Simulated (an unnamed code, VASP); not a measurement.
# TiO2 (amorphous TiO2) in two plane-wave programs, part 2 of 3

Wanted: the spread between two codes on one cell, functional and k mesh. Of the first pair: The structure shown is the start of the unnamed-code relaxation below; VASP solves that cell, so the two are compared at the walk's first step.

VASP 6.6.1 and the unnamed code.

So far: The structure; the unnamed code: relaxation, PBE; VASP: single point, PBE, start cell, pair 1.

### 4. Differences

Known differences besides the potentials themselves: fixed occupations in the unnamed code, narrow Gaussian smearing in VASP; the cutoff is 420 eV in the unnamed code and 520 eV in VASP (PREC = Accurate, projectors in real space). Total energies have different zeros and are not compared.

Forces on 8 of the 84 atoms, those with the largest forces and the largest differences (eV/Å; atoms numbered as in POSCAR):

| atom | unnamed code x, y, z | VASP x, y, z |
| --- | --- | --- |
| Ti3 | 0.698, -0.589, 0.068 | 0.809, -0.696, 0.057 |
| Ti10 | -0.115, -0.181, 0.712 | -0.142, -0.205, 0.815 |
| Ti15 | 0.681, 0.549, 0.227 | 0.763, 0.601, 0.241 |
| O47 | -0.238, 0.726, 0.444 | -0.272, 0.808, 0.485 |
| O58 | 0.328, 0.807, 0.045 | 0.358, 0.871, 0.064 |
| O63 | 0.165, -1.040, 0.112 | 0.176, -1.135, 0.121 |
| O72 | 0.442, -0.475, -0.589 | 0.491, -0.497, -0.625 |
| O78 | -0.270, -0.598, -0.574 | -0.275, -0.645, -0.615 |

The forces differ by 34 meV/Å r.m.s., which is 9.8 % of the r.m.s. force of 0.351 eV/Å (both taken over all components).

### 5. The unnamed code: relaxation, PBE

This run makes the geometry at which the two programs are then compared.

The structure compared here is the end of the unnamed-code relaxation.

This is the run of step 2 again, met here at its other cell.

### 6. VASP: single point, PBE, relaxed atoms in a fixed cell, pair 2

The same cell, functional and mesh now go to VASP, with its own data sets.

Contents of INCAR:

```
SYSTEM = TiO2
PREC = Accurate
ENCUT = 600
EDIFF = 1E-06
NELM = 120
ISMEAR = 0
SIGMA = 0.01
LREAL = Auto
ALGO = Normal
GGA = PE
NBANDS = 400
LASPH = .TRUE.
LORBIT = 11
LWAVE = .FALSE.
LCHARG = .FALSE.
ISIF = 2
GGA_COMPAT = .FALSE.
EFERMI = MIDGAP
NCORE = 2
```

Contents of POSCAR:

```
TiO2
1.0
   10.0883100000     -0.0833200000     -0.3232900000
   -0.0833200000     10.8134500000      0.2560400000
   -0.3232900000      0.2560400000      9.8584400000
Ti O
28 56
Direct
    0.1822400000      0.1335200000      0.1672500000
    0.9489600000      0.1853700000      0.4170200000
    0.9112700000      0.9766300000      0.6839000000
    0.5298300000      0.5628100000      0.0540400000
    0.6613300000      0.3005500000      0.4632300000
    0.8331300000      0.7654500000      0.9757800000
    0.3620400000      0.3695600000      0.2317200000
    0.9064300000      0.3390300000      0.7485100000
    0.1743800000      0.1426600000      0.7176300000
    0.3966700000      0.2946700000      0.9240700000
    0.1639900000      0.7727300000      0.5651900000
    0.4435900000      0.9079600000      0.7158400000
    0.0353000000      0.5039300000      0.1262400000
    0.2328600000      0.6548000000      0.9214500000
    0.6450200000      0.1773600000      0.7495000000
    0.1167400000      0.4646000000      0.4342800000
    0.9988500000      0.7502100000      0.2620000000
    0.0547100000      0.9496400000      0.9707200000
    0.9213200000      0.6363800000      0.6593800000
    0.8916800000      0.2150300000      0.0694300000
    0.4039500000      0.1327900000      0.4610600000
    0.6598800000      0.9715900000      0.1279300000
    0.3529900000      0.8744100000      0.0612900000
    0.6350000000      0.6351100000      0.7185400000
    0.3918300000      0.6781300000      0.3479500000
    0.3387300000      0.5204000000      0.6583200000
    0.7040300000      0.6133700000      0.3587100000
    0.6322300000      0.8822400000      0.4710100000
    0.0680400000      0.2704300000      0.7363400000
    0.6997300000      0.4469200000      0.3781500000
    0.2766000000      0.8934300000      0.6178200000
    0.6858900000      0.9370400000      0.3080400000
    0.2776700000      0.1569100000      0.5687100000
    0.8144200000      0.1024900000      0.7304700000
    0.8336200000      0.2830100000      0.9022400000
    0.2460700000      0.6528200000      0.7373100000
    0.3355900000      0.8003500000      0.2348700000
    0.4831600000      0.9875800000      0.1015300000
    0.2901000000      0.0965400000      0.3123300000
    0.7485400000      0.1169400000      0.0975900000
    0.1867500000      0.3906100000      0.2709800000
    0.0943400000      0.0003600000      0.7909400000
    0.0175600000      0.1554400000      0.2557600000
    0.3049600000      0.1635600000      0.8469200000
    0.9505100000      0.4978400000      0.7725000000
    0.2950600000      0.6570600000      0.4941600000
    0.0117000000      0.7913300000      0.6630200000
    0.3857900000      0.8669400000      0.8775500000
    0.2187300000      0.9888000000      0.0800700000
    0.3900700000      0.6740800000      0.0256700000
    0.0277100000      0.1200900000      0.0116700000
    0.1539300000      0.7904800000      0.9719900000
    0.7810400000      0.9011000000      0.5743300000
    0.4739100000      0.3994300000      0.0785400000
    0.8503000000      0.7106600000      0.3453600000
    0.9270100000      0.3700900000      0.1384900000
    0.4934600000      0.9815100000      0.5029200000
    0.0968000000      0.8269400000      0.3921800000
    0.0070000000      0.0760000000      0.5520100000
    0.5470200000      0.2090700000      0.5833300000
    0.8955000000      0.9013000000      0.8715500000
    0.5587100000      0.0314700000      0.7722900000
    0.2571900000      0.4132800000      0.5434500000
    0.5608300000      0.2618600000      0.8750100000
    0.5670400000      0.7230900000      0.4054900000
    0.0459900000      0.5895400000      0.5385700000
    0.5960300000      0.5729700000      0.8905600000
    0.4122900000      0.5336800000      0.2688200000
    0.9562500000      0.8679000000      0.1177100000
    0.7542900000      0.3275300000      0.6318400000
    0.2864300000      0.2568000000      0.0910100000
    0.5123000000      0.5291600000      0.6294800000
    0.5557200000      0.7831400000      0.6716700000
    0.3406200000      0.4281400000      0.8213200000
    0.6856900000      0.8343900000      0.0298000000
    0.0920100000      0.5964900000      0.2795400000
    0.1537300000      0.5172000000      0.9965200000
    0.7669700000      0.1886700000      0.3957300000
    0.9235500000      0.6361600000      0.0803800000
    0.6543600000      0.6162600000      0.1759800000
    0.7551200000      0.6133400000      0.5740700000
    0.4731300000      0.2787600000      0.3541100000
    0.8048200000      0.6892500000      0.8105400000
    0.9925700000      0.3441800000      0.4598500000
```

Contents of KPOINTS:

```
Automatic mesh
0
Gamma
1 1 1
0 0 0
```

PAW data sets: Ti_sv and O (PBE family, release 64).

Run with:

```sh
$ mpirun -np 8 vasp_gam
```

Numbers of over 12 decimals in the logs are rounded to 6 here.

What it wrote:

```text
[... set-up lines as in an earlier step ...]
 entering main loop
       N       E                     dE             d eps       ncg     rms          rms(c)
DAV:   1     0.143612684737E+05    0.14361E+05   -0.39864E+05   800   0.232E+03
DAV:   2     0.278837643294E+04   -0.11573E+05   -0.11152E+05   800   0.706E+02
DAV:   3    -0.496723318328E+03   -0.32851E+04   -0.31063E+04   984   0.309E+02
DAV:   4    -0.937767623205E+03   -0.44104E+03   -0.43902E+03  1080   0.120E+02
[...]
DAV:  19    -0.744436419631E+03   -0.65449E-05   -0.12055E-05  1016   0.938E-03    0.658E-03
DAV:  20    -0.744436420696E+03   -0.10644E-05   -0.26221E-06   632   0.549E-03    0.421E-03
DAV:  21    -0.744436420886E+03   -0.19080E-06   -0.28340E-06   576   0.413E-03
   1 F= -.74443642E+03 E0= -.74443642E+03  d E =0.000000E+00
```

From OUTCAR (step 6):

```text
  FREE ENERGIE OF THE ION-ELECTRON SYSTEM (eV)
  ---------------------------------------------------
  free  energy   TOTEN  =      -744.4364208864 eV

  energy  without entropy=     -744.4364208864  energy(sigma->0) =     -744.43642089
```

The run ends at a pressure of 4.93 GPa, with forces up to 0.11 eV/Å.

### 7. Side by side

What differs besides the data sets and the points named for the pairs above, as far as they apply: the cutoff is 420 eV in the unnamed code and 600 eV in VASP (PREC = Accurate, projectors in real space). Total energies have different zeros and are not compared.

The two programs side by side:

| quantity | unnamed code | VASP | difference |
| --- | --- | --- | --- |
| pressure (GPa) | 4.55 | 4.93 | -0.38 |
| gap on the k mesh (eV) | 2.936 | 2.910 | +0.026 |

Forces on 8 of the 84 atoms, those with the largest forces and the largest differences (eV/Å; atoms numbered as in POSCAR):

| atom | unnamed code x, y, z | VASP x, y, z |
| --- | --- | --- |
| Ti3 | -0.018, 0.027, 0.014 | 0.053, -0.052, 0.007 |
| Ti10 | 0.035, -0.007, 0.017 | 0.019, -0.011, 0.108 |
| Ti15 | 0.005, 0.021, -0.013 | 0.077, 0.064, -0.005 |
| Ti16 | 0.006, -0.008, -0.021 | -0.004, 0.044, -0.076 |
| Ti21 | -0.007, 0.025, -0.010 | 0.067, 0.022, -0.055 |
| Ti26 | -0.024, 0.006, 0.011 | -0.062, 0.055, 0.022 |
| Ti28 | -0.018, -0.003, 0.002 | -0.065, -0.062, 0.018 |
| O63 | 0.007, -0.001, -0.003 | 0.043, -0.085, -0.003 |

The forces differ by 31 meV/Å r.m.s., which is 91.8 % of the r.m.s. force of 0.034 eV/Å (both taken over all components). A gap on the mesh is an upper bound, since the band edges may lie between its points.

### 8. The unnamed code: relaxation, PBE

The two programs are compared at the cell with which this relaxation starts, whose forces are those of its first step. The cell compared in this pair holds 1027.92 Å³, against 1073.61 Å³ for the pair before.

The structure compared here is the start of the unnamed-code relaxation; VASP solves that cell, so the two are compared at the walk's first step.

Contents of input.yaml:

```yaml
crystal:
  lattice:
    - [9.94313, -0.08212, -0.31864]
    - [-0.08212, 10.65783, 0.25236]
    - [-0.31864, 0.25236, 9.71657]
  atoms:
    - { symbol: Ti, position: [0.19099, 0.13143, 0.17146] }
    - { symbol: Ti, position: [0.95299, 0.19062, 0.41373] }
    - { symbol: Ti, position: [0.90529, 0.98238, 0.68266] }
    - { symbol: Ti, position: [0.53036, 0.5649, 0.04851] }
    - { symbol: Ti, position: [0.66549, 0.30314, 0.46614] }
    - { symbol: Ti, position: [0.83833, 0.77084, 0.9688] }
    - { symbol: Ti, position: [0.37121, 0.37062, 0.23861] }
    - { symbol: Ti, position: [0.90101, 0.3404, 0.75183] }
    - { symbol: Ti, position: [0.17231, 0.1511, 0.72145] }
    - { symbol: Ti, position: [0.39908, 0.30183, 0.92893] }
    - { symbol: Ti, position: [0.1578, 0.76081, 0.56132] }
    - { symbol: Ti, position: [0.436, 0.90269, 0.71271] }
    - { symbol: Ti, position: [0.01864, 0.51, 0.11381] }
    - { symbol: Ti, position: [0.23331, 0.65561, 0.91923] }
    - { symbol: Ti, position: [0.63399, 0.17055, 0.74606] }
    - { symbol: Ti, position: [0.12371, 0.46513, 0.43766] }
    - { symbol: Ti, position: [0.99475, 0.74272, 0.26156] }
    - { symbol: Ti, position: [0.06338, 0.94861, 0.96856] }
    - { symbol: Ti, position: [0.91783, 0.6367, 0.6555] }
    - { symbol: Ti, position: [0.89887, 0.2091, 0.06891] }
    - { symbol: Ti, position: [0.40501, 0.13167, 0.46539] }
    - { symbol: Ti, position: [0.66409, 0.97093, 0.13286] }
    - { symbol: Ti, position: [0.35483, 0.87264, 0.05957] }
    - { symbol: Ti, position: [0.63499, 0.64212, 0.71851] }
    - { symbol: Ti, position: [0.39218, 0.67624, 0.34863] }
    - { symbol: Ti, position: [0.33732, 0.52135, 0.6656] }
    - { symbol: Ti, position: [0.69642, 0.61635, 0.35548] }
    - { symbol: Ti, position: [0.63069, 0.88358, 0.47244] }
    - { symbol: O, position: [0.05503, 0.27064, 0.72749] }
    - { symbol: O, position: [0.6908, 0.45309, 0.38999] }
    - { symbol: O, position: [0.27846, 0.87293, 0.61208] }
    - { symbol: O, position: [0.68228, 0.93646, 0.3109] }
    - { symbol: O, position: [0.28392, 0.14191, 0.58034] }
    - { symbol: O, position: [0.80087, 0.09432, 0.73582] }
    - { symbol: O, position: [0.84218, 0.27699, 0.90667] }
    - { symbol: O, position: [0.24035, 0.64759, 0.7363] }
    - { symbol: O, position: [0.34022, 0.79136, 0.22598] }
    - { symbol: O, position: [0.48975, 0.97694, 0.09832] }
    - { symbol: O, position: [0.29392, 0.09712, 0.3168] }
    - { symbol: O, position: [0.75861, 0.11055, 0.1028] }
    - { symbol: O, position: [0.21226, 0.39098, 0.29844] }
    - { symbol: O, position: [0.09618, 0.01005, 0.78954] }
    - { symbol: O, position: [0.02908, 0.15672, 0.26016] }
    - { symbol: O, position: [0.29106, 0.18443, 0.85171] }
    - { symbol: O, position: [0.93835, 0.49897, 0.76797] }
    - { symbol: O, position: [0.28557, 0.64431, 0.48482] }
    - { symbol: O, position: [0.01065, 0.78765, 0.65699] }
    - { symbol: O, position: [0.3901, 0.8667, 0.87579] }
    - { symbol: O, position: [0.22703, 0.98971, 0.07874] }
    - { symbol: O, position: [0.38961, 0.66942, 0.01732] }
    - { symbol: O, position: [0.03217, 0.11203, 0.01992] }
    - { symbol: O, position: [0.16501, 0.79584, 0.96319] }
    - { symbol: O, position: [0.77796, 0.90782, 0.57368] }
    - { symbol: O, position: [0.47466, 0.40496, 0.07774] }
    - { symbol: O, position: [0.84352, 0.70724, 0.33736] }
    - { symbol: O, position: [0.9401, 0.36325, 0.13328] }
    - { symbol: O, position: [0.49336, 0.98209, 0.49873] }
    - { symbol: O, position: [0.09304, 0.81383, 0.38925] }
    - { symbol: O, position: [0.99309, 0.08194, 0.55189] }
    - { symbol: O, position: [0.55046, 0.20783, 0.57878] }
    - { symbol: O, position: [0.90796, 0.90308, 0.86988] }
    - { symbol: O, position: [0.54095, 0.03445, 0.76243] }
    - { symbol: O, position: [0.24692, 0.41321, 0.56579] }
    - { symbol: O, position: [0.55313, 0.25786, 0.87047] }
    - { symbol: O, position: [0.56444, 0.7258, 0.40682] }
    - { symbol: O, position: [0.04028, 0.58954, 0.53742] }
    - { symbol: O, position: [0.60168, 0.58125, 0.89132] }
    - { symbol: O, position: [0.41817, 0.53657, 0.27281] }
    - { symbol: O, position: [0.97238, 0.85472, 0.1113] }
    - { symbol: O, position: [0.75556, 0.32197, 0.63383] }
    - { symbol: O, position: [0.29216, 0.25758, 0.10279] }
    - { symbol: O, position: [0.50841, 0.54068, 0.63742] }
    - { symbol: O, position: [0.55713, 0.78823, 0.67191] }
    - { symbol: O, position: [0.34901, 0.43574, 0.82965] }
    - { symbol: O, position: [0.70129, 0.84119, 0.03426] }
    - { symbol: O, position: [0.07494, 0.58631, 0.27188] }
    - { symbol: O, position: [0.14676, 0.52849, 0.998] }
    - { symbol: O, position: [0.77413, 0.20351, 0.39084] }
    - { symbol: O, position: [0.90694, 0.63195, 0.06839] }
    - { symbol: O, position: [0.64609, 0.61587, 0.17765] }
    - { symbol: O, position: [0.75201, 0.6224, 0.57501] }
    - { symbol: O, position: [0.47574, 0.2773, 0.35776] }
    - { symbol: O, position: [0.80427, 0.69798, 0.80684] }
    - { symbol: O, position: [0.00229, 0.34594, 0.45192] }
kpoints:
  mp_grid: { grid: [1, 1, 1] }
hamiltonian:
  xc: pbe
  pseudopotentials: { kind: paw, paw: { folder: soft_1 } }
scf:
  occupations: { method: fixed }
output:
  forces: true
  eigenvalues: true
  stress: true
relax:
  f_tol: 0.05
  max_steps: 70
```

Run with:

```sh
$ dft run input.yaml --threads 4 --pin off --max-ram 8192MiB --backend cpu --events-out ev --progress --plain --runs-dir out
```

What it wrote:

```text
[...]
Crystal: 84 atoms, lattice volume = 1027.919 Å³
Basis set: ecut = 420 eV, 20103 PW (Γ), exchange–correlation on 144×144×144 points (8 copies of the dense FFT grid, shifted against one another)
Bands: 420, of which v1, the nominal top of the filled ones, is band 336 counted from 1 (335 counted from 0)
Symmetry: 1 space group operations
[...]
k-points: 1
[...]
- { symbol: O, position: [0.712466, 0.441061, 0.369187] }
    - { symbol: O, position: [0.274277, 0.921485, 0.630303] }
    - { symbol: O, position: [0.680998, 0.933658, 0.305512] }
    - { symbol: O, position: [0.273144, 0.179076, 0.556041] }
    - { symbol: O, position: [0.831393, 0.115925, 0.712084] }
    - { symbol: O, position: [0.826444, 0.280077, 0.889597] }
    - { symbol: O, position: [0.248999, 0.660858, 0.739172] }
[...]
- { symbol: O, position: [0.759653, 0.606978, 0.574756] }
    - { symbol: O, position: [0.479282, 0.277053, 0.348899] }
    - { symbol: O, position: [0.809986, 0.679351, 0.815297] }
    - { symbol: O, position: [-0.00847106, 0.331741, 0.482841] }
```

Wall time 3.2 min (4 threads of Arm Neoverse V1, shared host); peak memory 1.5 GiB.

[end of part 2 of 3]

[Lines on the potential files, build, host, timing and source positions are cut from VASP's logs without a mark.]

[Logs are printed without paths, hosts, clocks, repeated set-up lines and the standing remarks that a program may print on its own settings, such as how far it seeks lower states.]

[Hosts, paths, dates, database ids (printed as entryN), source tags and the programs' standing remarks are cut or masked in the printed files.]

[VASP runs that did not converge can be left out without a line of their own.]
